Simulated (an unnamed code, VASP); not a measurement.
**Rh (Rh wire along [100], 37 atoms a period) in two plane-wave programs**

Aim: how closely do two programs agree when they are given the same cell, functional and k mesh? The structure shown is the end of the unnamed-code relaxation below.

Method: plane waves, with VASP 6.6.1 beside it; PBE, in the unnamed code.

## (1) Starting point

The cell holds 37 atoms: 37 Rh. Cell: a = 18.290 Å, b = 18.290 Å, c = 3.770 Å, α = 90.0°, β = 90.0°, γ = 90.0°. Vacuum lies along a and b. The structure's axis is c.

## (2) the unnamed code: relaxation, PBE

The unnamed code runs on its PAW soft_1 files.

This run makes the geometry at which the two programs are then compared.

The input, input.yaml:

```yaml
crystal:
  lattice:
    - [18.29, 0.0, 0.0]
    - [0.0, 18.29, 0.0]
    - [0.0, 0.0, 3.83]
  atoms:
    - { symbol: Rh, position: [0.185893931, 0.395297977, 0.0] }
    - { symbol: Rh, position: [0.185893931, 0.604702023, 0.0] }
    - { symbol: Rh, position: [0.290595954, 0.290595954, 0.0] }
    - { symbol: Rh, position: [0.290595954, 0.5, 0.0] }
    - { symbol: Rh, position: [0.290595954, 0.709404046, 0.0] }
    - { symbol: Rh, position: [0.395297977, 0.185893931, 0.0] }
    - { symbol: Rh, position: [0.395297977, 0.395297977, 0.0] }
    - { symbol: Rh, position: [0.395297977, 0.604702023, 0.0] }
    - { symbol: Rh, position: [0.395297977, 0.814106069, 0.0] }
    - { symbol: Rh, position: [0.5, 0.290595954, 0.0] }
    - { symbol: Rh, position: [0.5, 0.5, 0.0] }
    - { symbol: Rh, position: [0.5, 0.709404046, 0.0] }
    - { symbol: Rh, position: [0.604702023, 0.185893931, 0.0] }
    - { symbol: Rh, position: [0.604702023, 0.395297977, 0.0] }
    - { symbol: Rh, position: [0.604702023, 0.604702023, 0.0] }
    - { symbol: Rh, position: [0.604702023, 0.814106069, 0.0] }
    - { symbol: Rh, position: [0.709404046, 0.290595954, 0.0] }
    - { symbol: Rh, position: [0.709404046, 0.5, 0.0] }
    - { symbol: Rh, position: [0.709404046, 0.709404046, 0.0] }
    - { symbol: Rh, position: [0.814106069, 0.395297977, 0.0] }
    - { symbol: Rh, position: [0.814106069, 0.604702023, 0.0] }
    - { symbol: Rh, position: [0.185893931, 0.5, 0.5] }
    - { symbol: Rh, position: [0.290595954, 0.395297977, 0.5] }
    - { symbol: Rh, position: [0.290595954, 0.604702023, 0.5] }
    - { symbol: Rh, position: [0.395297977, 0.290595954, 0.5] }
    - { symbol: Rh, position: [0.395297977, 0.5, 0.5] }
    - { symbol: Rh, position: [0.395297977, 0.709404046, 0.5] }
    - { symbol: Rh, position: [0.5, 0.185893931, 0.5] }
    - { symbol: Rh, position: [0.5, 0.395297977, 0.5] }
    - { symbol: Rh, position: [0.5, 0.604702023, 0.5] }
    - { symbol: Rh, position: [0.5, 0.814106069, 0.5] }
    - { symbol: Rh, position: [0.604702023, 0.290595954, 0.5] }
    - { symbol: Rh, position: [0.604702023, 0.5, 0.5] }
    - { symbol: Rh, position: [0.604702023, 0.709404046, 0.5] }
    - { symbol: Rh, position: [0.709404046, 0.395297977, 0.5] }
    - { symbol: Rh, position: [0.709404046, 0.604702023, 0.5] }
    - { symbol: Rh, position: [0.814106069, 0.5, 0.5] }
kpoints:
  mp_grid: { grid: [1, 1, 21] }
scf:
  occupations: { method: fermi_dirac, width: 0.05 }
hamiltonian:
  xc: pbe
  pseudopotentials: { kind: paw, paw: { folder: soft_1 } }
relax:
  cell: { fix: [a, b, alpha, beta, gamma] }
  max_steps: 45
  f_tol: 0.03
```

Command:

```
> dft run input.yaml --threads 16 --pin off --max-ram 61440MiB --backend cuda --events-out ev --progress --plain --runs-dir out --max-vram 78GiB
```

Numbers of over 12 decimals in the logs are rounded to 6 here.

Output:

```text
Engine: dft, aarch64-unknown-linux-gnu
Pseudopotentials: kind: paw
Pseudopotential: Rh, paw, valence charge 17, recommended cutoff 420 eV (normal), soft_1/Rh.paw
Functional definition: PBE
  parameter kappa = 0.804
  parameter beta = 0.066725
  exchange = pbe_x(kappa = kappa, mu = beta*pi^2/3)
  correlation = pbe_c(beta = beta)
[...]
Crystal: 37 atoms, lattice volume = 1281.227 Å³
Basis set: ecut = 420 eV, 25089 PW (Γ), exchange–correlation on 250×250×54 points (8 copies of the dense FFT grid, shifted against one another)
Bands: 378, of which v1, the nominal top of the filled ones, is band 315 counted from 1 (314 counted from 0)
Symmetry: 16 space group operations
Space group: P4/mmm (ITA 123), of the structure as read, at distance tolerance 1.1e-4 Å
k-points: 11 of 21
Non-local potential: Rh, projectors of the file, l = 0: 3, l = 1: 2, l = 2: 2, l = 3: 1
PAW form: soft (Blöchl's): semilocal exchange-correlation on the pseudo side does not see the compensation charge
PAW one-centre angular grid: Rh, 590 points (default); XC on 64 Gauss nodes
Initial density: superposition of atomic densities (neutral atoms: chi_scale 0, normalization atom)
Initial wavefunctions: pseudopotential atomic-orbital guess
[...]
Functional: x = pbe(κ = 0.804, μ = 0.219515), c = pbe(β = 0.066725)
SCF iter   1: F=—  HF=-236899.511186 eV  |F-HF|=—  |Δ(HF+E_count)|=         —  Δρ=6.01e-2  dr2=7.81e1  ethr=3.10e-3  ⟨swp⟩=7.4  Hψ=15610  notcnv=0  defer=154
preconditioner: auto → LDOS  [metal: Δε(μ)=0.011 eV  Ē_g=5.021 eV  σ=0.050 eV  W_gap=0.05  n_scr=326 (ndim 8)  ℏωp=18.9 eV  f_vac=0.495  D(μ)=60.41/eV (n_scr^D=522)  β→1.0]
SCF iter   2: F=—  HF=-236912.098498 eV  |F-HF|=—  |Δ(HF+E_count)|=    1.26e1  Δρ=8.05e-2  dr2=1.10e2  ethr=3.10e-3  ⟨swp⟩=3.5  Hψ=10969  notcnv=0  defer=257
[...]
SCF iter  12: F=-236882.500749 eV  HF=-236882.500749 eV  |F-HF|=1.39e-8  |Δ(HF+E_count)|=   3.73e-8  Δρ=1.11e-6  dr2=2.95e-8  ethr=1.59e-11  ⟨swp⟩=4.0  Hψ=11367  notcnv=0
SCF 1 converged in 12 iterations: F = -236882.500749 eV  dr2 = 2.95e-8
  greatest PAW one-centre occupation: 1.000 electrons in one spin orbital (limit 2), on the Rh atom at site 10 (counted from 0), in its partial waves of l = 0
relax step   1: F+E_penalty+E_count = -236882.50074891 eV  Δ(F+E_penalty+E_count) = +0.000e0 eV  max|allowed force component| = 1.110e0 eV/Å  Δτ_max = 0.0000 Å  P = -4.124 GPa  Ω = 1281.227 Å³  fix = [a, b, alpha, beta, gamma]  reactions: a -4.000, b -4.000 GPa  (12 SCF iters, dr2 threshold 1.00e-7 eV, accepted)
[...]
Crystal: 37 atoms, lattice volume = 1242.679 Å³
Basis set: ecut = 420 eV, 24313 PW (Γ), exchange–correlation on 250×250×54 points (8 copies of the dense FFT grid, shifted against one another)
[...]
SCF iter   1: F=—  HF=-236884.136063 eV  |F-HF|=—  |Δ(HF+E_count)|=         —  Δρ=2.26e-2  dr2=2.58e1  ethr=3.10e-3  ⟨swp⟩=6.0  Hψ=13613  notcnv=0  defer=179
preconditioner: auto → LDOS  [metal: Δε(μ)=0.005 eV  Ē_g=5.162 eV  σ=0.050 eV  W_gap=0.02  n_scr=338 (ndim 8)  ℏωp=19.2 eV  f_vac=0.520  D(μ)=62.12/eV (n_scr^D=578)  β→1.0]
SCF iter   2: F=—  HF=-236883.569421 eV  |F-HF|=—  |Δ(HF+E_count)|=   5.67e-1  Δρ=8.05e-3  dr2=7.25e-1  ethr=3.10e-3  ⟨swp⟩=2.0  Hψ=6815  notcnv=0  defer=264
[...]
SCF iter   9: F=-236883.437136 eV  HF=-236883.437136 eV  |F-HF|=1.22e-7  |Δ(HF+E_count)|=   8.41e-7  Δρ=5.37e-6  dr2=5.54e-7  ethr=5.88e-10  ⟨swp⟩=4.0  Hψ=11614  notcnv=0
SCF 2 converged in 9 iterations: F = -236883.437136 eV  dr2 = 5.54e-7
  greatest PAW one-centre occupation: 1.000 electrons in one spin orbital (limit 2), on the Rh atom at site 17 (counted from 0), in its partial waves of l = 0
relax step   2: F+E_penalty+E_count = -236883.43713595 eV  Δ(F+E_penalty+E_count) = -9.364e-1 eV  max|allowed force component| = 8.436e-1 eV/Å  Δτ_max = 0.1948 Å  P = +2.830 GPa  Ω = 1242.679 Å³  energy of the carried Pulay correction = +9.855e-3 eV  fix = [a, b, alpha, beta, gamma]  reactions: a +2.553, b +2.553 GPa  (9 SCF iters, dr2 threshold 3.70e-6 eV, accepted)
[...]
Crystal: 37 atoms, lattice volume = 1263.312 Å³
[...]
iter 1 solved again at ethr=4.50e-4 eV; its pass at ethr=3.10e-3 eV (dr2=2.83e0 eV) is discarded
[...]
SCF 3 converged in 7 iterations: F = -236883.861660 eV  dr2 = 2.32e-6
[...]
SCF 4 converged in 7 iterations: F = -236883.877395 eV  dr2 = 2.18e-7
[...]
SCF 5 converged in 7 iterations: F = -236883.878305 eV  dr2 = 6.82e-9
[...]
SCF 6 converged in 6 iterations: F = -236883.872223 eV  dr2 = 2.51e-10
[...]
SCF converged after 6 iterations
[...]
--- Relaxed structure (5 steps of the walk, 5 accepted, 1 SCFs on fresh bases) ---
  F+E_penalty+E_count = -236883.87222285 eV   max|allowed force component| = 8.077e-3 eV/Å   (the final SCF, on the basis selected at the relaxed cell)
  cell:  # Å, volume = 1261.2851 Å³
    - [18.29, 0, 0]
    - [0, 18.29, 0]
    - [0, 0, 3.770386]
  atoms:
    - { symbol: Rh, position: [0.192243, 0.399333, 0] }
    - { symbol: Rh, position: [0.192243, 0.600667, 0] }
    - { symbol: Rh, position: [0.293376, 0.293376, 0] }
    - { symbol: Rh, position: [0.292700, 0.5, 0] }
    - { symbol: Rh, position: [0.293376, 0.706624, 0] }
    - { symbol: Rh, position: [0.399333, 0.192243, 0] }
    - { symbol: Rh, position: [0.395092, 0.395092, 0] }
    - { symbol: Rh, position: [0.395092, 0.604908, 0] }
    - { symbol: Rh, position: [0.399333, 0.807757, 0] }
    - { symbol: Rh, position: [0.5, 0.292700, 0] }
    - { symbol: Rh, position: [0.5, 0.5, 0] }
    - { symbol: Rh, position: [0.5, 0.707300, 0] }
    - { symbol: Rh, position: [0.600667, 0.192243, 0] }
    - { symbol: Rh, position: [0.604908, 0.395092, 0] }
    - { symbol: Rh, position: [0.604908, 0.604908, 0] }
    - { symbol: Rh, position: [0.600667, 0.807757, 0] }
    - { symbol: Rh, position: [0.706624, 0.293376, 0] }
    - { symbol: Rh, position: [0.707300, 0.5, 0] }
    - { symbol: Rh, position: [0.706624, 0.706624, 0] }
    - { symbol: Rh, position: [0.807757, 0.399333, 0] }
    - { symbol: Rh, position: [0.807757, 0.600667, 0] }
    - { symbol: Rh, position: [0.191360, 0.5, 0.5] }
    - { symbol: Rh, position: [0.290712, 0.392723, 0.5] }
    - { symbol: Rh, position: [0.290712, 0.607277, 0.5] }
[...]
- { symbol: Rh, position: [0.5, 0.603350, 0.5] }
    - { symbol: Rh, position: [0.5, 0.808640, 0.5] }
    - { symbol: Rh, position: [0.607277, 0.290712, 0.5] }
    - { symbol: Rh, position: [0.603350, 0.5, 0.5] }
    - { symbol: Rh, position: [0.607277, 0.709288, 0.5] }
    - { symbol: Rh, position: [0.709288, 0.392723, 0.5] }
    - { symbol: Rh, position: [0.709288, 0.607277, 0.5] }
    - { symbol: Rh, position: [0.808640, 0.5, 0.5] }
```

Elapsed: 12 s, on 1 × NVIDIA GB200 (shared by up to 2 runs) with 16 threads of Arm Neoverse V2, shared host; peak memory 1.5 GiB.

The column dr2 measures how far the density is from self-consistency, as an energy; F and HF (Harris–Foulkes) agree once it is small.

## (3) VASP: single point, PBE

The same cell, functional, mesh and smearing now go to VASP, with its own data sets.

Lines of VASP's logs that name or quote its potential files are left out.

The input, INCAR:

```
SYSTEM = Rh
PREC = Accurate
ENCUT = 500
EDIFF = 1E-06
NELM = 120
ISMEAR = -1
SIGMA = 0.05
LREAL = Auto
ALGO = Normal
GGA = PE
NBANDS = 324
LASPH = .TRUE.
LORBIT = 11
LWAVE = .FALSE.
LCHARG = .FALSE.
ISIF = 2
GGA_COMPAT = .FALSE.
KPAR = 4
```

The input, POSCAR:

```
Rh
1.0
   18.2900000000      0.0000000000      0.0000000000
    0.0000000000     18.2900000000      0.0000000000
    0.0000000000      0.0000000000      3.7703863383
Rh
37
Direct
    0.1922434490      0.3993325978      0.0000000000
    0.1922434490      0.6006674022      0.0000000000
    0.2933755144      0.2933755144      0.0000000000
    0.2926998105      0.5000000000      0.0000000000
    0.2933755144      0.7066244856      0.0000000000
    0.3993325978      0.1922434490      0.0000000000
    0.3950921557      0.3950921557      0.0000000000
    0.3950921557      0.6049078443      0.0000000000
    0.3993325978      0.8077565510      0.0000000000
    0.5000000000      0.2926998105      0.0000000000
    0.5000000000      0.5000000000      0.0000000000
    0.5000000000      0.7073001895      0.0000000000
    0.6006674022      0.1922434490      0.0000000000
    0.6049078443      0.3950921557      0.0000000000
    0.6049078443      0.6049078443      0.0000000000
    0.6006674022      0.8077565510      0.0000000000
    0.7066244856      0.2933755144      0.0000000000
    0.7073001895      0.5000000000      0.0000000000
    0.7066244856      0.7066244856      0.0000000000
    0.8077565510      0.3993325978      0.0000000000
    0.8077565510      0.6006674022      0.0000000000
    0.1913599036      0.5000000000      0.5000000000
    0.2907119334      0.3927233697      0.5000000000
    0.2907119334      0.6072766303      0.5000000000
    0.3927233697      0.2907119334      0.5000000000
    0.3966496263      0.5000000000      0.5000000000
    0.3927233697      0.7092880666      0.5000000000
    0.5000000000      0.1913599036      0.5000000000
    0.5000000000      0.3966496263      0.5000000000
    0.5000000000      0.6033503737      0.5000000000
    0.5000000000      0.8086400964      0.5000000000
    0.6072766303      0.2907119334      0.5000000000
    0.6033503737      0.5000000000      0.5000000000
    0.6072766303      0.7092880666      0.5000000000
    0.7092880666      0.3927233697      0.5000000000
    0.7092880666      0.6072766303      0.5000000000
    0.8086400964      0.5000000000      0.5000000000
```

The input, KPOINTS:

```
Automatic mesh
0
Gamma
1 1 21
0 0 0
```

Potentials, in the order of the species: Rh_pv (PBE family, release 64).

Command:

```
> mpirun -np 4 vasp_std
```

Output:

```text
[banner, memory and clock lines left out]
running    4 mpi-ranks, on    1 nodes
[...]
LDA part: xc-table for (Slater+PW92), standard interpolation
 POSCAR, INCAR and KPOINTS ok, starting setup
[...]
entering main loop
       N       E                     dE             d eps       ncg     rms          rms(c)
DAV:   1     0.618890052371E+04    0.61889E+04   -0.34723E+05  8760   0.164E+03
DAV:   2    -0.376700585690E+02   -0.62266E+04   -0.60578E+04  7628   0.504E+02
DAV:   3    -0.254279172083E+03   -0.21661E+03   -0.19878E+03  8264   0.936E+01
DAV:   4    -0.261470631942E+03   -0.71915E+01   -0.70295E+01  8392   0.145E+01
[...]
DAV:  30    -0.244029346772E+03   -0.13634E-04   -0.81762E-07  4736   0.121E-03    0.109E-03
DAV:  31    -0.244029350281E+03   -0.35086E-05   -0.21766E-07  4216   0.884E-04    0.423E-04
DAV:  32    -0.244029350838E+03   -0.55729E-06   -0.45499E-08  3976   0.373E-04
   1 F= -.24402935E+03 E0= -.24376742E+03  d E =-.523861E+00
```

Parts of OUTCAR (step 3):

```text
  Total       -0.1318260     -0.1318260     -0.0534082      0.0000000     -0.0000000      0.0000000
  in kB       -0.1674552     -0.1674552     -0.0678431      0.0000000     -0.0000000      0.0000000
  external PRESSURE =      -0.1342511 kB  Pullay stress =       0.0000000 kB

 POSITION                                       TOTAL-FORCE (eV/Angst)
 -----------------------------------------------------------------------------------
      3.51613      7.30379      0.00000        -0.000249      0.003202     -0.000000
      3.51613     10.98621      0.00000        -0.000249     -0.003202      0.000000
      5.36584      5.36584      0.00000         0.000173      0.000173      0.000000
      5.35348      9.14500      0.00000         0.005178     -0.000000     -0.000000
      5.36584     12.92416      0.00000         0.000173     -0.000173      0.000000
      7.30379      3.51613      0.00000         0.003202     -0.000249      0.000000
      7.22624      7.22624      0.00000        -0.007780     -0.007780      0.000000
      7.22624     11.06376      0.00000        -0.007780      0.007780     -0.000000
      7.30379     14.77387      0.00000         0.003202      0.000249      0.000000
      9.14500      5.35348      0.00000        -0.000000      0.005178      0.000000
      9.14500      9.14500      0.00000        -0.000000     -0.000000      0.000000
      9.14500     12.93652      0.00000        -0.000000     -0.005178     -0.000000
     10.98621      3.51613      0.00000        -0.003202     -0.000249      0.000000
     11.06376      7.22624      0.00000         0.007780     -0.007780      0.000000
[...]
-----------------------------------------------------------------------------------
    total drift:                               -0.000000      0.000000      0.000000

  FREE ENERGIE OF THE ION-ELECTRON SYSTEM (eV)
  ---------------------------------------------------
  free  energy   TOTEN  =      -244.0293508379 eV

  energy  without entropy=     -243.5054900971  energy(sigma->0) =     -243.76742047

[... 3 further parts left out ...]
[key lines of the parts left out:]
E-fermi :   2.1210
```

## (4) Side by side

Known differences besides the potentials themselves: the data sets hold 629 valence electrons in the unnamed code (on its PAW soft_1 files) and 555 in VASP; the cutoff is 420 eV in the unnamed code and 500 eV in VASP (PREC = Accurate, projectors in real space); the unnamed code's pressure holds a Pulay correction, VASP's none. Total energies have different zeros and are not compared.

The two programs side by side:

| quantity | unnamed code | VASP | difference |
| --- | --- | --- | --- |
| pressure (GPa) | -0.01 | -0.01 | +0.01 |

The largest component of a force difference here is 7 meV/Å.

## (5) What came out

```json
{"difference in pressure (single point, PBE)": "0.0075 GPa"}
```

What this shows: The difference in pressure is 0.0075 GPa (single point, PBE), within the 1 GPa picked in this series as the mark of a large difference. The data sets hold unlike numbers of valence electrons (629 in the unnamed code and 555 in VASP), so part of the differences may come from the potentials. How closely two codes agree says nothing of how well the functional describes the real material.

[Lines on the potential files, build, host, timing and source positions are cut from VASP's logs without a mark.]

[Logs are printed without paths, hosts, clocks, repeated set-up lines and the standing remarks that a program may print on its own settings, such as how far it seeks lower states.]

[Hosts, paths, dates, database ids (printed as entryN), source tags and the programs' standing remarks are cut or masked in the printed files.]

[VASP runs that did not converge can be left out without a line of their own.]
